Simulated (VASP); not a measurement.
# SnCl2 (P6mm) in VASP: single point with PBE

Aim: the single point of SnCl2 with PBE.

Program: VASP 6.6.1. These are calculated values, not measurements. Logs are shortened: lines on timing, memory, paths and dates and some standing lists are left out, and cuts for length are marked.

## 1. The cell of the first run

Symmetry: P6mm, No. 183, hexagonal system. The conventional cell has a = 5.123 Å, b = 5.123 Å, c = 4.592 Å, α = 90.00°, β = 90.00°, γ = 120.00°. Sn (site symmetry 6mm) has 6 Cl at 2.99 Å within 3.9 Å. Within 3.9 Å of Cl (site symmetry 3m) lie 3 Cl at 2.96 Å and 3 Sn at 2.99 Å.

The cell was built from a structure type or drawn by symmetry, and may not be a known phase.

## 2. Single point, PBE

File INCAR:

```
ALGO = Normal ; EDIFF = 1E-6
ENCUT = 500 ; GGA = PE
GGA_COMPAT = False ; ISIF = 2
ISMEAR = 0 ; LASPH = True
LCHARG = False ; LREAL = False
LWAVE = False ; NBANDS = 21
NELM = 120 ; PREC = Accurate
SIGMA = 0.1
```

File KPOINTS:

```
k-points
0
Gamma
  6 6 4
```

File POSCAR:

```
SnCl2
1.0
    5.1233507901      0.0000000027      0.0000000000
   -2.5616753973      4.4369519354      0.0000000000
    0.0000000000      0.0000000000      4.5918904610
Sn Cl
1 2
Direct
    0.0000000000      0.0000000000      0.6249395008
    0.3333333333      0.6666666667      0.5314409396
    0.6666666667      0.3333333333      0.5314409396
```

Potentials or basis: VASP PAW PBE potentials, release 64 (Sn_d, Cl).

Launch:

```sh
> cat potpaw_PBE.64/Sn_d/POTCAR potpaw_PBE.64/Cl/POTCAR > POTCAR
> mpirun -np 1 vasp_std > vasp.out
```

OUTCAR:

```text
EDIFF = 1E-6
   ENCUT = 500
   GGA = PE
   ISIF = 2
   ISMEAR = 0
   LASPH = True
   LREAL = False
   NELM = 120
   PREC = Accurate

 ion  position               nearest neighbor table
   1  0.000  0.000  0.625-   2 2.99   3 2.99   2 2.99   3 2.99   3 2.99   2 2.99
   2  0.333  0.667  0.531-   1 2.99   1 2.99   1 2.99
   3  0.667  0.333  0.531-   1 2.99   1 2.99   1 2.99

  LATTYP: Found a hexagonal cell.
 ALAT       =     5.1233507901
 C/A-ratio  =     0.8962670426

  Lattice vectors:

 A1 = (   5.1233507901,   0.0000000027,   0.0000000000)
 A2 = (  -2.5616753973,   4.4369519354,   0.0000000000)
 A3 = (   0.0000000000,   0.0000000000,   4.5918904610)

Analysis of symmetry for initial positions (statically):
=====================================================================
 Subroutine PRICEL returns:
 Original cell was already a primitive cell.

 Routine SETGRP: Setting up the symmetry group for a
 hexagonal supercell.

 Subroutine GETGRP returns: Found 12 space group operations
 (whereof 12 operations were pure point group operations)
 out of a pool of 24 trial point group operations.

The static configuration has the point symmetry C_6v.

Analysis of symmetry for dynamics (positions and initial velocities):
=====================================================================
 Subroutine PRICEL returns:
 Original cell was already a primitive cell.

 Routine SETGRP: Setting up the symmetry group for a
 hexagonal supercell.

 Subroutine GETGRP returns: Found 12 space group operations
 (whereof 12 operations were pure point group operations)
 out of a pool of 24 trial point group operations.

The dynamic configuration has the point symmetry C_6v.

 Subroutine INISYM returns: Found 12 space group operations
 (whereof 12 operations are pure point group operations),
 and found     1 'primitive' translations

----------------------------------------------------------------------------------------

                                     Primitive cell

  volume of cell :     104.3831

  direct lattice vectors                    reciprocal lattice vectors
     5.123350790  0.000000003  0.000000000     0.195184761  0.112689974  0.000000000
    -2.561675397  4.436951935  0.000000000    -0.000000000  0.225379949  0.000000000
     0.000000000  0.000000000  4.591890461     0.000000000  0.000000000  0.217775230

  length of vectors
     5.123350790  5.123350790  4.591890461     0.225379949  0.225379949  0.217775230

  position of ions in fractional coordinates (direct lattice)
     0.000000000  0.000000000  0.624939501
     0.333333333  0.666666667  0.531440940
     0.666666667  0.333333333  0.531440940

  ion indices of the primitive-cell ions
   primitive index   ion index
                 1           1
                 2           2
                 3           3

----------------------------------------------------------------------------------------

 KPOINTS: k-points

Automatic generation of k-mesh.
 Grid dimensions read from file:
 generate k-points for:    6    6    4

 Generating k-lattice:

  Cartesian coordinates                     Fractional coordinates (reciprocal lattice)
     0.032530794  0.018781662  0.000000000     0.166666667 -0.000000000  0.000000000
    -0.000000000  0.037563325  0.000000000    -0.000000000  0.166666667  0.000000000
     0.000000000  0.000000000  0.054443807     0.000000000  0.000000000  0.250000000

  Length of vectors
     0.037563325  0.037563325  0.054443807

  Shift w.r.t. Gamma in fractional coordinates (k-lattice)
     0.000000000  0.000000000  0.000000000

 Subroutine IBZKPT returns following result:
 ===========================================

 Found     21 irreducible k-points:

 Following reciprocal coordinates:
            Coordinates               Weight
  0.000000  0.000000  0.000000      1.000000
  0.166667 -0.000000  0.000000      6.000000
  0.333333  0.000000  0.000000      6.000000
  0.500000  0.000000  0.000000      3.000000
  0.166667  0.166667  0.000000      6.000000
  0.333333  0.166667  0.000000     12.000000
[... 13 lines left out ...]
  0.333333  0.166667  0.500000     12.000000
  0.333333  0.333333  0.500000      2.000000
   k-points           NKPTS =     21   k-points in BZ     NKDIM =     21   number of bands    NBANDS=     21
   number of dos      NEDOS =    301   number of ions     NIONS =      3
   total plane-waves  NPLWV =  57600
   dimension x,y,z NGX =    40 NGY =   40 NGZ =   36
   dimension x,y,z NGXF=    80 NGYF=   80 NGZF=   72
   ions per type =               1   2
   NGX,Y,Z   is equivalent  to a cutoff of  12.98, 12.98, 13.03 a.u.
   NGXF,Y,Z  is equivalent  to a cutoff of  25.96, 25.96, 26.07 a.u.
 SYSTEM =  unknown system
   PREC   = accura    normal or accurate (medium, high low for compatibility)
   ISTART =      0    job   : 0-new  1-cont  2-samecut
   ICHARG =      2    charge: 1-file 2-atom 10-const
   ISPIN  =      1    spin polarized calculation?
   LNONCOLLINEAR =      F non collinear calculations
   LSORBIT =      F    spin-orbit coupling
   LASPH  =      T    aspherical Exc in radial PAW
   ENCUT  =  500.0 eV  36.75 Ry    6.06 a.u.   9.34  9.34  8.37*2*pi/ulx,y,z
   NELM   =    120;   NELMIN=  2; NELMDL= -5     # of ELM steps
   EDIFF  = 0.1E-05   stopping-criterion for ELM
   LREAL  =      F    real-space projection
   EDIFFG = 0.1E-04   stopping-criterion for IOM
   NSW    =      0    number of steps for IOM
   IBRION =     -1    ionic relax: 0-MD 1-quasi-New 2-CG
   NFREE  =      0    steps in history (QN), initial steepest desc. (CG)
   ISIF   =      2    stress and relaxation
   ISYM   =      2    0-nonsym 1-usesym 2-fastsym
   POTIM  = 0.5000    time-step for ionic-motion
   TEBEG  =    0.0;   TEEND  =   0.0 temperature during run
   PSTRESS=    0.0 pullay stress
   NELECT =      28.0000    total number of electrons
   NUPDOWN=      -1.0000    fix difference up-down
   EMIN   =  10.00;   EMAX   =-10.00  energy-range for DOS
   EFERMI =   0.00;   METHOD = LEGACY
   ISMEAR =     0;   SIGMA  =   0.10  broadening in eV -4-tet -1-fermi 0-gaus
   EFERMI_NEDOS =   21; number of points for ismear=-14 and -15
   IALGO  =     38    algorithm
   IMIX   =      4    mixing-type and parameters
     AMIX     =   0.40;   BMIX     =  1.00
     AMIX_MAG =   1.60;   BMIX_MAG =  1.00
  volume/ion in A,a.u.               =      34.79       234.80
  Fermi-wavevector in a.u.,A,eV,Ry     =   1.055806  1.995184 15.166768  1.114726
  Thomas-Fermi vector in A             =   2.191018
   LORBIT       =      0    0 simple, 1 ext, 2 COOP (PROOUT), +10 PAW based schemes
   GGA     = PE    functional components
   LHFCALC =     F    Hartree Fock is set to
   AEXX    =    0.0000 exact exchange contribution
   IVDW    =     0    specifies the selected vdW correction
   LEPSILON=     F    determine dielectric tensor
   LRPA    =     F    only Hartree local field effects (RPA)
 non-spin polarized calculation
 Gauss-broadening in eV      SIGMA  =   0.10
  energy-cutoff  :      500.00
  volume of cell :      104.38
 maximum number of plane-waves:      2693
 NGX is ok and might be reduce to    40
   NGX = 19   NGY = 19   NGZ = 17

 number of electron      27.9999998 magnetization

 Free energy of the ion-electron system (eV)
  ---------------------------------------------------
  ext. energy  EPLUGINS =         0.00000000
  ---------------------------------------------------
  free energy    TOTEN  =        -9.01052540 eV

  energy without entropy =       -9.01052330  energy(sigma->0) =       -9.01052435

 E-fermi :   1.4035     XC(G=0):  -7.4827

 val. band max:        1.1273155536   @ k =   0.3333   0.3333   0.5000
 cond. band min:       1.6614386731   @ k =   0.3333   0.3333   0.5000
 fundamental gap:      0.5341231195
 Fermi energy:         1.4035386486

 k-point     1 :       0.0000    0.0000    0.0000
  band No.  band energies     occupation
      1     -20.4756      2.00000
      2     -20.4183      2.00000
      3     -20.4183      2.00000
      4     -20.2757      2.00000
      5     -20.2757      2.00000
      6     -13.3743      2.00000
[... 13 lines left out ...]
     20      11.4847      0.00000
     21      11.4847      0.00000

 k-point     2 :       0.1667   -0.0000    0.0000
  band No.  band energies     occupation
      1     -20.4748      2.00000
      2     -20.4184      2.00000
      3     -20.4183      2.00000
      4     -20.2765      2.00000
      5     -20.2751      2.00000
      6     -13.2862      2.00000
[... 13 lines left out ...]
     20      10.7981      0.00000
     21      10.8427      0.00000

 k-point     3 :       0.3333    0.0000    0.0000
  band No.  band energies     occupation
      1     -20.4732      2.00000
      2     -20.4189      2.00000
      3     -20.4184      2.00000
      4     -20.2781      2.00000
      5     -20.2739      2.00000
      6     -13.0534      2.00000
[... 13 lines left out ...]
     20      10.3263      0.00000
     21      10.3414      0.00000

 k-point     4 :       0.5000    0.0000    0.0000
  band No.  band energies     occupation
      1     -20.4724      2.00000
      2     -20.4190      2.00000
      3     -20.4184      2.00000
      4     -20.2789      2.00000
      5     -20.2733      2.00000
      6     -12.8594      2.00000
[... 13 lines left out ...]
     20      10.0531      0.00000
     21      10.1461      0.00000

 k-point     5 :       0.1667    0.1667    0.0000
  band No.  band energies     occupation
      1     -20.4736      2.00000
      2     -20.4187      2.00000
      3     -20.4184      2.00000
      4     -20.2774      2.00000
      5     -20.2746      2.00000
      6     -13.1230      2.00000
[... 13 lines left out ...]
     20       9.7892      0.00000
     21      10.8654      0.00000
[... 310 lines left out ...]
     20      10.7335      0.00000
     21      11.0695      0.00000

 k-point    19 :       0.1667    0.1667    0.5000
  band No.  band energies     occupation
      1     -20.4692      2.00000
      2     -20.4197      2.00000
      3     -20.4193      2.00000
      4     -20.2773      2.00000
      5     -20.2745      2.00000
      6     -13.0955      2.00000
[... 13 lines left out ...]
     20      10.4006      0.00000
     21      12.0140      0.00000

 k-point    20 :       0.3333    0.1667    0.5000
  band No.  band energies     occupation
      1     -20.4679      2.00000
      2     -20.4200      2.00000
      3     -20.4195      2.00000
      4     -20.2779      2.00000
      5     -20.2742      2.00000
      6     -12.8398      2.00000
[... 13 lines left out ...]
     20      10.6355      0.00000
     21      11.5269      0.00000

 k-point    21 :       0.3333    0.3333    0.5000
  band No.  band energies     occupation
      1     -20.4675      2.00000
      2     -20.4198      2.00000
      3     -20.4198      2.00000
      4     -20.2761      2.00000
      5     -20.2761      2.00000
      6     -12.5844      2.00000
[... 13 lines left out ...]
     20      10.6276      0.00000
     21      11.4964      0.00000

------------------------ aborting loop because EDIFF is reached ----------------------------------------

  FORCE on cell =-STRESS in cart. coord.  units (eV):
  Direction    XX          YY          ZZ          XY          YZ          ZX
  --------------------------------------------------------------------------------------
  -------------------------------------------------------------------------------------
  Total       -0.0291261     -0.0291261      0.1772581     -0.0000000     -0.0000000      0.0000000
  in kB       -0.4470561     -0.4470561      2.7207363     -0.0000000     -0.0000000      0.0000000
  external PRESSURE =       0.6088747 kB  Pullay stress =       0.0000000 kB

 VOLUME and BASIS-vectors are now :
 -----------------------------------------------------------------------------
  energy-cutoff  :      500.00
  volume of cell :      104.38
      direct lattice vectors                 reciprocal lattice vectors
     5.123350790  0.000000003  0.000000000     0.195184761  0.112689974  0.000000000
    -2.561675397  4.436951935  0.000000000    -0.000000000  0.225379949  0.000000000
     0.000000000  0.000000000  4.591890461     0.000000000  0.000000000  0.217775230

 POSITION                                       TOTAL-FORCE (eV/Angst)
 -----------------------------------------------------------------------------------
      0.00000      0.00000      2.86965         0.000000     -0.000000     -0.001826
     -0.00000      2.95797      2.44032        -0.000000      0.000000      0.000913
      2.56168      1.47898      2.44032         0.000000     -0.000000      0.000913
 -----------------------------------------------------------------------------------
    total drift:                               -0.000000     -0.000000      0.000111

  FREE ENERGIE OF THE ION-ELECTRON SYSTEM (eV)
  ---------------------------------------------------
  free  energy   TOTEN  =        -9.0105254038 eV

  energy  without entropy=       -9.0105232960  energy(sigma->0) =       -9.01052435
```

It took 17 s on 1 thread of Intel Xeon 6975P-C (Granite Rapids), shared host; peak memory 0.23 GiB.

What came out:

```yaml
Free_energy: -9.0105 eV
Pressure: 0.1 GPa
Band_gap_on_the_k_mesh: 0.53 eV
```

Levels at points of the mesh, in eV from the valence-band top:
| k point | band 10 | band 11 | band 12 | band 13 | band 14 | band 15 | band 16 | band 17 | band 18 | band 19 |
| --- | --- | --- | --- | --- | --- | --- | --- | --- | --- | --- |
| (0.00, 0.00, 0.00) | -3.23 | -2.27 | -2.08 | -2.08 | -0.84 | 2.64 | 4.41 | 4.41 | 5.37 | 9.95 |
| (0.50, 0.00, 0.00) | -1.86 | -1.42 | -1.40 | -1.02 | -0.34 | 2.45 | 3.28 | 3.90 | 6.48 | 7.10 |
| (0.00, 0.00, 0.50) | -3.18 | -2.84 | -2.00 | -2.00 | -1.06 | 1.27 | 4.55 | 4.55 | 8.43 | 8.43 |
| (0.50, 0.00, 0.50) | -2.28 | -1.84 | -1.37 | -1.02 | -0.32 | 0.80 | 3.77 | 3.98 | 6.92 | 7.43 |

Caveat: spin-orbit coupling is left out, which moves the levels of the heavy elements. A k mesh can miss the band edges.
